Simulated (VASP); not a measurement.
# Sb2TeO2 (I4/mmm) in VASP: relaxation of cell and atoms with PBE

Aim: the relaxation of cell and atoms of Sb2TeO2 with PBE.

Everything below comes from runs of VASP 6.6.1. Logs are shortened: lines on timing, memory, paths and dates and some standing lists are left out, and cuts for length are marked.

### 1 Starting point

The structure is tetragonal, space group I4/mmm (No. 139). The conventional cell has a = 4.524 Å, b = 4.524 Å, c = 10.821 Å, α = 90.00°, β = 90.00°, γ = 90.00°. Sb (site symmetry -4m2) has 4 O at 2.68 Å as nearest neighbours. Te (site symmetry 4/mmm) has 8 O at 3.44 Å and 8 Sb at 3.53 Å as nearest neighbours. O (site symmetry 4mm) is surrounded by 1 O at 2.54 Å and 4 Sb at 2.68 Å.

The cell was built by a generator and needn't be a form met in nature.

### 2 Relaxation of cell and atoms, PBE

Input file INCAR:

```
PREC = Normal ; ENCUT = 520
EDIFF = 1E-4 ; ISMEAR = 0
SIGMA = 0.15 ; LREAL = F
LASPH = T ; NELM = 60
ALGO = Fast ; ISIF = 3
LWAVE = F ; LCHARG = F
GGA = PE ; IBRION = 2
NSW = 24 ; EDIFFG = -0.08
```

Input file KPOINTS:

```
Automatic mesh
0
Gamma
  4 4 4
```

Input file POSCAR:

```
Sb2TeO2
1.0
   -2.2620931300      2.2620931300      5.4103207200
    2.2620931300     -2.2620931300      5.4103207200
    2.2620931300      2.2620931300     -5.4103207200
Sb Te O
2 1 2
Direct
    0.2500000000      0.7500000000      0.5000000000
    0.7500000000      0.2500000000      0.5000000000
    0.0000000000      0.0000000000      0.0000000000
    0.6174346800      0.6174346800      0.0000000000
    0.3825653200      0.3825653200      0.0000000000
```

Potentials or basis: VASP PAW PBE potentials, release 64 (Sb, Te, O).

On the command line:

```
cat potpaw_PBE.64/Sb/POTCAR potpaw_PBE.64/Te/POTCAR potpaw_PBE.64/O/POTCAR > POTCAR
mpirun -np 1 vasp_std > vasp.out
```

OUTCAR:

```text
PREC = Normal
   ENCUT = 520
   EDIFF = 1E-4
   ISMEAR = 0
   LREAL = F
   LASPH = T
   NELM = 60
   ISIF = 3
   GGA = PE
   IBRION = 2
   NSW = 24
   EDIFFG = -0.08

 ion  position               nearest neighbor table
   1  0.250  0.750  0.500-   5 2.68   4 2.68   5 2.68   4 2.68   2 3.20   2 3.20   2 3.20   2 3.20
                             3 3.53   3 3.53   3 3.53   3 3.53
   2  0.750  0.250  0.500-   5 2.68   4 2.68   5 2.68   4 2.68   1 3.20   1 3.20   1 3.20   1 3.20
                             3 3.53   3 3.53   3 3.53   3 3.53
   3  0.000  0.000  0.000-   2 3.53   1 3.53   2 3.53   1 3.53   1 3.53   2 3.53   1 3.53   2 3.53

   4  0.617  0.617  0.000-   1 2.68   2 2.68   1 2.68   2 2.68
   5  0.383  0.383  0.000-   1 2.68   2 2.68   1 2.68   2 2.68

  LATTYP: Found a body centered tetragonal cell.
 ALAT       =     4.5241862600
 C/A-ratio  =     2.3917320858

  Lattice vectors:

 A1 = (  -2.2620931300,   2.2620931300,   5.4103207200)
 A2 = (   2.2620931300,  -2.2620931300,   5.4103207200)
 A3 = (   2.2620931300,   2.2620931300,  -5.4103207200)

Analysis of symmetry for initial positions (statically):
=====================================================================
 Subroutine PRICEL returns:
 Original cell was already a primitive cell.

 Routine SETGRP: Setting up the symmetry group for a
 body centered tetragonal supercell.

 Subroutine GETGRP returns: Found 16 space group operations
 (whereof 16 operations were pure point group operations)
 out of a pool of 16 trial point group operations.

The static configuration has the point symmetry D_4h.

Analysis of symmetry for dynamics (positions and initial velocities):
=====================================================================
 Subroutine PRICEL returns:
 Original cell was already a primitive cell.

 Routine SETGRP: Setting up the symmetry group for a
 body centered tetragonal supercell.

 Subroutine GETGRP returns: Found 16 space group operations
 (whereof 16 operations were pure point group operations)
 out of a pool of 16 trial point group operations.

The dynamic configuration has the point symmetry D_4h.

 Subroutine INISYM returns: Found 16 space group operations
 (whereof 16 operations are pure point group operations),
 and found     1 'primitive' translations

----------------------------------------------------------------------------------------

                                     Primitive cell

  volume of cell :     110.7399

  direct lattice vectors                    reciprocal lattice vectors
    -2.262093130  2.262093130  5.410320720     0.000000000  0.221034224  0.092415963
     2.262093130 -2.262093130  5.410320720     0.221034224  0.000000000  0.092415963
     2.262093130  2.262093130 -5.410320720     0.221034224  0.221034224  0.000000000

  length of vectors
     6.285356072  6.285356072  6.285356072     0.239576373  0.239576373  0.312589598

  position of ions in fractional coordinates (direct lattice)
     0.250000000  0.750000000  0.500000000
     0.750000000  0.250000000  0.500000000
     0.000000000  0.000000000  0.000000000
     0.617434680  0.617434680  0.000000000
     0.382565320  0.382565320  0.000000000

  ion indices of the primitive-cell ions
   primitive index   ion index
                 1           1
                 2           2
                 3           3
                 4           4
                 5           5

----------------------------------------------------------------------------------------

 KPOINTS: Automatic mesh

Automatic generation of k-mesh.
 Grid dimensions read from file:
 generate k-points for:    4    4    4

 Generating k-lattice:

  Cartesian coordinates                     Fractional coordinates (reciprocal lattice)
     0.000000000  0.055258556  0.023103991     0.250000000 -0.000000000  0.000000000
     0.055258556  0.000000000  0.023103991    -0.000000000  0.250000000  0.000000000
     0.055258556  0.055258556  0.000000000     0.000000000  0.000000000  0.250000000

  Length of vectors
     0.059894093  0.059894093  0.078147399

  Shift w.r.t. Gamma in fractional coordinates (k-lattice)
     0.000000000  0.000000000  0.000000000

 Subroutine IBZKPT returns following result:
 ===========================================

 Found     13 irreducible k-points:

 Following reciprocal coordinates:
            Coordinates               Weight
  0.000000  0.000000  0.000000      1.000000
  0.250000  0.000000  0.000000      8.000000
  0.500000  0.000000  0.000000      4.000000
  0.250000  0.250000  0.000000      8.000000
  0.500000  0.250000 -0.000000     16.000000
 -0.250000  0.250000  0.000000      4.000000
  0.500000  0.500000  0.000000      2.000000
  0.250000  0.250000  0.250000      2.000000
 -0.250000  0.250000  0.250000      4.000000
  0.500000  0.500000  0.250000      4.000000
 -0.250000  0.500000  0.250000      8.000000
 -0.250000 -0.250000  0.250000      2.000000
  0.500000  0.500000  0.500000      1.000000
   k-points           NKPTS =     13   k-points in BZ     NKDIM =     13   number of bands    NBANDS=     18
   number of dos      NEDOS =    301   number of ions     NIONS =      5
   total plane-waves  NPLWV =  46656
   dimension x,y,z NGX =    36 NGY =   36 NGZ =   36
   dimension x,y,z NGXF=    72 NGYF=   72 NGZF=   72
   ions per type =               2   1   2
   NGX,Y,Z   is equivalent  to a cutoff of   9.52,  9.52,  9.52 a.u.
   NGXF,Y,Z  is equivalent  to a cutoff of  19.04, 19.04, 19.04 a.u.
 SYSTEM =  unknown system
   PREC   = normal    normal or accurate (medium, high low for compatibility)
   ISTART =      0    job   : 0-new  1-cont  2-samecut
   ICHARG =      2    charge: 1-file 2-atom 10-const
   ISPIN  =      1    spin polarized calculation?
   LNONCOLLINEAR =      F non collinear calculations
   LSORBIT =      F    spin-orbit coupling
   LASPH  =      T    aspherical Exc in radial PAW
   ENCUT  =  520.0 eV  38.22 Ry    6.18 a.u.  11.69 11.69 11.69*2*pi/ulx,y,z
   NELM   =     60;   NELMIN=  2; NELMDL= -5     # of ELM steps
   EDIFF  = 0.1E-03   stopping-criterion for ELM
   LREAL  =      F    real-space projection
   EDIFFG = -.8E-01   stopping-criterion for IOM
   NSW    =     24    number of steps for IOM
   IBRION =      2    ionic relax: 0-MD 1-quasi-New 2-CG
   NFREE  =      1    steps in history (QN), initial steepest desc. (CG)
   ISIF   =      3    stress and relaxation
   ISYM   =      2    0-nonsym 1-usesym 2-fastsym
   POTIM  = 0.5000    time-step for ionic-motion
   TEBEG  =    0.0;   TEEND  =   0.0 temperature during run
   PSTRESS=    0.0 pullay stress
   NELECT =      28.0000    total number of electrons
   NUPDOWN=      -1.0000    fix difference up-down
   EMIN   =  10.00;   EMAX   =-10.00  energy-range for DOS
   EFERMI =   0.00;   METHOD = LEGACY
   ISMEAR =     0;   SIGMA  =   0.15  broadening in eV -4-tet -1-fermi 0-gaus
   EFERMI_NEDOS =   21; number of points for ismear=-14 and -15
   IALGO  =     68    algorithm
   IMIX   =      4    mixing-type and parameters
     AMIX     =   0.40;   BMIX     =  1.00
     AMIX_MAG =   1.60;   BMIX_MAG =  1.00
  volume/ion in A,a.u.               =      22.15       149.46
  Fermi-wavevector in a.u.,A,eV,Ry     =   1.035205  1.956253 14.580663  1.071649
  Thomas-Fermi vector in A             =   2.169537
   LORBIT       =      0    0 simple, 1 ext, 2 COOP (PROOUT), +10 PAW based schemes
   GGA     = PE    functional components
   LHFCALC =     F    Hartree Fock is set to
   AEXX    =    0.0000 exact exchange contribution
   IVDW    =     0    specifies the selected vdW correction
   LEPSILON=     F    determine dielectric tensor
   LRPA    =     F    only Hartree local field effects (RPA)
 conjugate gradient relaxation of ions
 non-spin polarized calculation
 RMM-DIIS sequential band-by-band and
 Gauss-broadening in eV      SIGMA  =   0.15
  energy-cutoff  :      520.00
  volume of cell :      110.74
 maximum number of plane-waves:      3025
   NGX = 23   NGY = 23   NGZ = 23

--------------------------------------- Ionic step        1  -------------------------------------------

 number of electron      27.9999991 magnetization

 Free energy of the ion-electron system (eV)
  ---------------------------------------------------
  ext. energy  EPLUGINS =         0.00000000
  ---------------------------------------------------
  free energy    TOTEN  =       -19.96144565 eV

  energy without entropy =      -19.94369067  energy(sigma->0) =      -19.95256816

------------------------ aborting loop because EDIFF is reached ----------------------------------------

  FORCE on cell =-STRESS in cart. coord.  units (eV):
  Direction    XX          YY          ZZ          XY          YZ          ZX
  --------------------------------------------------------------------------------------
  -------------------------------------------------------------------------------------
  Total       -2.4813661     -2.4813661    -12.4465384      0.0000000      0.0000000      0.0000000
  in kB      -35.9002491    -35.9002491   -180.0757379      0.0000000      0.0000000      0.0000000
  external PRESSURE =     -83.9587453 kB  Pullay stress =       0.0000000 kB
[... 98 lines left out ...]
  FREE ENERGIE OF THE ION-ELECTRON SYSTEM (eV)
  ---------------------------------------------------
  free  energy   TOTEN  =       -21.8260426968 eV

  energy  without entropy=      -21.8153171463  energy(sigma->0) =      -21.82067992

 E-fermi :   7.0590     XC(G=0): -10.2393

 val. band max:        7.0518654376   @ k =   0.5000   0.5000   0.0000
 cond. band min:       7.1000598414   @ k =   0.5000   0.5000   0.0000
 fundamental gap:      0.0481944038
 Fermi energy:         7.0589995445

 k-point     1 :       0.0000    0.0000    0.0000
  band No.  band energies     occupation
      1     -11.1002      2.00000
      2     -10.1413      2.00000
      3      -4.4204      2.00000
      4      -0.3428      2.00000
      5       0.0228      2.00000
      6       1.1183      2.00000
[... 10 lines left out ...]
     17       9.5138      0.00000
     18      10.9483      0.00000
[... 235 lines left out ...]
      2     -10.2519      2.00000
      3      -4.0907      2.00000
      4      -2.2134      2.00000
      5      -0.1876      2.00000
      6       0.7396      2.00000
[... 10 lines left out ...]
     17      10.5549      0.00000
     18      10.5549      0.00000

[... ionic steps 4 to 7 ...]

--------------------------------------- Ionic step        8  -------------------------------------------

 number of electron      27.9999997 magnetization

------------------------ aborting loop because EDIFF is reached ----------------------------------------

  FORCE on cell =-STRESS in cart. coord.  units (eV):
  Direction    XX          YY          ZZ          XY          YZ          ZX
  --------------------------------------------------------------------------------------
  -------------------------------------------------------------------------------------
  Total        0.1316653      0.1316653     -0.6962498      0.0000000      0.0000000      0.0000000
  in kB        2.0480581      2.0480581    -10.8301861      0.0000000      0.0000000      0.0000000
  external PRESSURE =      -2.2446900 kB  Pullay stress =       0.0000000 kB
[... 63 lines left out ...]
  energy  without entropy=      -22.8234984064  energy(sigma->0) =      -22.82889760

--------------------------------------- Ionic step       10  -------------------------------------------

 number of electron      27.9999996 magnetization

 Free energy of the ion-electron system (eV)
  ---------------------------------------------------
  ext. energy  EPLUGINS =         0.00000000
  ---------------------------------------------------
  free energy    TOTEN  =       -22.84204724 eV

  energy without entropy =      -22.83205254  energy(sigma->0) =      -22.83704989

 E-fermi :   6.5126     XC(G=0):  -9.9383

 val. band max:        6.5022001625   @ k =   0.0000   0.0000   0.0000
 cond. band min:       6.5186658457   @ k =   0.5000   0.5000   0.0000
 fundamental gap:      0.0164656832
 Fermi energy:         6.5125869897

 k-point     1 :       0.0000    0.0000    0.0000
  band No.  band energies     occupation
      1     -12.1284      2.00000
      2     -11.1213      2.00000
      3      -4.4989      2.00000
      4      -1.0261      2.00000
      5      -0.5296      2.00000
      6      -0.0003      2.00000
[... 10 lines left out ...]
     17       9.4319      0.00000
     18      10.2379      0.00000
[... 282 lines left out ...]
  FREE ENERGIE OF THE ION-ELECTRON SYSTEM (eV)
  ---------------------------------------------------
  free  energy   TOTEN  =       -22.8420472444 eV

  energy  without entropy=      -22.8320525421  energy(sigma->0) =      -22.83704989

 reached required accuracy - stopping structural energy minimisation
```

Run time: 62 s. Hardware: 1 thread of Intel Xeon 6975P-C (Granite Rapids), shared host; peak memory 0.22 GiB.

Results:

```
Free energy                            : -22.8420 eV
Relaxed volume                         : 20.50 Å³/atom
Relaxed cell                           : a = 5.898 Å, b = 5.898 Å, c = 5.898 Å, α = 134.57°, β = 134.57°, γ = 66.20°
Space group after relaxing (to 0.05 Å) : I4/mmm (No. 139)
Energy gained by relaxing              : 576.1 meV/atom
Ionic steps                            : 10
Pressure after relaxing                : 0.2 GPa
Largest force after relaxing           : 0.067 eV/Å
Band gap on the k mesh                 : none (metal or under the smearing width)
```

Forces on the atoms (eV/Å):
```
Sb   0.000  0.000  0.000
Sb   0.000  0.000  0.000
Te   0.000  0.000  0.000
O    0.000  0.000  0.067
O    0.000  0.000 -0.067
```

Stress tensor (GPa, compression positive):
```
0.34 0.00 0.00
0.00 0.34 0.00
0.00 0.00 0.03
```

The path:
| step | energy change (eV) | largest force (eV/Å) | pressure (GPa) | volume (Å³) |
| --- | --- | --- | --- | --- |
| 1 | 0.0000 | 2.9834 | -8.40 | 110.74 |
| 2 | -1.7518 | 2.2876 | 2.43 | 92.83 |
| 3 | -1.8646 | 1.9072 | 7.92 | 88.01 |
| 4 | -2.4488 | 0.9401 | 1.81 | 93.76 |
| 5 | -2.4640 | 0.7609 | 0.89 | 94.88 |
| 6 | -2.6951 | 0.5391 | -0.10 | 97.59 |
| 7 | -2.8732 | 0.1832 | -0.15 | 103.20 |
| 8 | -2.8732 | 0.1959 | -0.22 | 103.00 |
| 9 | -2.8729 | 0.2041 | -0.22 | 102.85 |
| 10 | -2.8806 | 0.0671 | 0.24 | 102.50 |

Final structure:
```
Sb Te O
1.0
    -2.27739    2.27739    4.94072
     2.27739   -2.27739    4.94072
     2.27739    2.27739   -4.94072
Sb Te O
2 1 2
Direct
  0.25000 0.75000 0.50000
  0.75000 0.25000 0.50000
  0.00000 0.00000 0.00000
  0.68070 0.68070 0.00000
  0.31930 0.31930 0.00000
```

Levels at points of the mesh, in eV from the Fermi level:
```csv
k point,band 11,band 12,band 13,band 14,band 15,band 16,band 17,band 18
"(0.00, 0.00, 0.00)",-2.53,-1.18,-1.18,-0.85,-0.01,2.92,2.92,3.73
"(0.50, 0.00, 0.00)",-2.37,-1.06,-0.98,-0.57,0.64,2.42,2.49,2.61
"(0.50, 0.50, 0.00)",-1.47,-0.90,-0.41,0.01,0.10,0.53,1.68,4.17
"(0.50, 0.50, 0.50)",-2.07,-0.55,-0.55,-0.02,0.88,1.09,3.81,3.81
```

Caveat: the k mesh is coarse (spacing up to 0.49 Å⁻¹), so the values aren't converged; the relaxation stopped at a loose force limit of 0.08 eV/Å, so its end isn't a converged minimum. Spin-orbit coupling is left out, which matters for the levels of Sb, Te.
